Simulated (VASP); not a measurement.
Output of a VASP run:

File OSZICAR:
```
       N       E                     dE             d eps       ncg     rms          rms(c)
DAV:   1     0.167865804798E+03    0.16787E+03   -0.10152E+04  2504   0.160E+03
DAV:   2    -0.140332222067E+02   -0.18190E+03   -0.17407E+03  2784   0.532E+02
DAV:   3    -0.246989438039E+02   -0.10666E+02   -0.10089E+02  3676   0.105E+02
DAV:   4    -0.253414082861E+02   -0.64246E+00   -0.63926E+00  3692   0.249E+01
DAV:   5    -0.253732950538E+02   -0.31887E-01   -0.31837E-01  3904   0.449E+00    0.139E+01
DAV:   6    -0.219104696052E+02    0.34628E+01   -0.16976E+01  3864   0.379E+01    0.408E+00
DAV:   7    -0.218243749845E+02    0.86095E-01   -0.53588E-01  3240   0.824E+00    0.256E+00
DAV:   8    -0.218189427239E+02    0.54323E-02   -0.11318E-01  3008   0.335E+00    0.511E-01
DAV:   9    -0.218169718501E+02    0.19709E-02   -0.27761E-02  3776   0.116E+00    0.318E-01
DAV:  10    -0.218169545399E+02    0.17310E-04   -0.14086E-03  3172   0.484E-01    0.103E-01
DAV:  11    -0.218168553876E+02    0.99152E-04   -0.67960E-04  3652   0.204E-01    0.289E-02
DAV:  12    -0.218168552417E+02    0.14586E-06   -0.33756E-05  3876   0.903E-02    0.926E-03
DAV:  13    -0.218168540812E+02    0.11605E-05   -0.55004E-06  3996   0.245E-02    0.274E-03
DAV:  14    -0.218168542161E+02   -0.13482E-06   -0.62609E-07  3716   0.142E-02    0.139E-03
DAV:  15    -0.218168541795E+02    0.36541E-07   -0.60180E-08  1704   0.457E-03
   1 F= -.19843575E+02 E0= -.19843261E+02  d E =-.198436E+02
```

OUTCAR:
```
------------------------ aborting loop because EDIFF is reached ----------------------------------------
  FORCE on cell =-STRESS in cart. coord.  units (eV):
  Direction    XX          YY          ZZ          XY          YZ          ZX
  --------------------------------------------------------------------------------------
  Total        1.9669063      1.9669063      1.9669063      0.0000000      0.0000000      0.0000000
  in kB      149.5155396    149.5155396    149.5155396      0.0000000      0.0000000      0.0000000
  external PRESSURE =      -0.4844604 kB  Pullay stress =     150.0000000 kB
  volume of cell :       21.08
      direct lattice vectors                 reciprocal lattice vectors
     0.000000000  2.192431197  2.192431197    -0.228057328  0.228057328  0.228057328
     2.192431197  0.000000000  2.192431197     0.228057328 -0.228057328  0.228057328
     2.192431197  2.192431197  0.000000000     0.228057328  0.228057328 -0.228057328
  FREE ENERGIE OF THE ION-ELECTRON SYSTEM (eV)
  ---------------------------------------------------
  free  energy   TOTEN  =       -21.8168541795 eV

  energy  without entropy=      -21.8159138749  energy(sigma->0) =      -21.81654074
  enthalpy is  TOTEN    =       -19.8435747346 eV   P V=        1.9732794449

 reached required accuracy - stopping structural energy minimisation
```
(Selected blocks of OUTCAR.)

POSCAR:
```
NbC
1
    0.0000000000     2.1924311971     2.1924311971
    2.1924311971    -0.0000000000     2.1924311971
    2.1924311971     2.1924311971    -0.0000000000
Nb C
1 1
Direct
  0.0000000000   0.0000000000   1.0000000000
  0.5000000000   0.5000000000   0.5000000000
```

Question: Reconstruct the remaining input files.

Answer: One answer among several that fit: the input of the run itself, PBEsol GGA, plane waves, VASP's PBE PAW potentials (set 64).

**INCAR**
```
# general
SYSTEM   =  NbC
PREC     =  Accurate
ENCUT    =  600   # plane-wave cut-off (eV)
LREAL    =  F   # projection in real space or not
LASPH    =  T

# electronic loop
EDIFF    =  1E-7
NELM     =  100   # most electronic steps
ALGO     =  Normal
LMAXMIX  =  4   # l cut-off of mixed one-centre charges

# smearing
ISMEAR   =  1   # Methfessel-Paxton
SIGMA    =  0.1   # width (eV)

# functional
GGA      =  PS   # PBEsol

# ions
IBRION   =  2   # conjugate gradients
NSW      =  40
ISIF     =  3
EDIFFG   =  -0.01
PSTRESS  =  150

# output
LWAVE    =  F
LCHARG   =  F
```

**KPOINTS**
```
Automatic mesh
0
Gamma
14 14 14
0 0 0
```

POTCAR, in this order: Nb_sv C (PBE.64 set). Program: vasp_std.

The compound is NbC in the rock salt structure. It was relaxed first under an external pressure of 15 GPa. The electron count is odd and the run is not spin-polarised, which forces a metal.
